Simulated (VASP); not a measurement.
Computed with r2SCAN meta-GGA, VASP's PBE PAW potentials (set 64) (plane waves; VASP).

Gaps are without spin-orbit coupling.

| Property | Result |
|---|---|
| volume per atom | 11.45 Å^3/atom |
| band gap (over mesh and band path) | 2.52 eV |
| smallest direct gap (over mesh and band path) | 2.87 eV |

Which relaxed crystal gives these values?
A) CsI, Pm-3m (221)
B) Sn2PbSe3, P-3m1 (164)
C) BaCd2P2, P-3m1 (164)
D) TiO2, I4_1/amd (141)

D, TiO2, I4_1/amd (141)
